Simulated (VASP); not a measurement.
## VN (space group Fm-3m): computed properties

Calculation: r2SCAN meta-GGA, VASP's PBE PAW potentials (set 64) (plane waves; VASP).

For VN, the space group is Fm-3m (225) and the cell is a = b = c = 4.1061 Å, α = β = γ = 90.00°. The volume per atom is 8.65 Å³/atom, the band gap (over mesh and band path) is none (metal, semimetal or under 0.01 eV) and the density comes out as 6.23 g/cm³.

```xyz
2
Lattice="0.0000 2.0530 2.0530 2.0530 0.0000 2.0530 2.0530 2.0530 0.0000" Properties=species:S:1:pos:R:3 pbc="T T T"
V      0.0000     0.0000     0.0000
N      2.0530     2.0530     2.0530
```

The structure comes from a computed database's VN entry (Fm-3m); how it stands against other phases isn't given here. It was relaxed first. Symmetry was kept, so distortions that lower it aren't found. The run is not spin-polarised, so no magnetic state was tried.
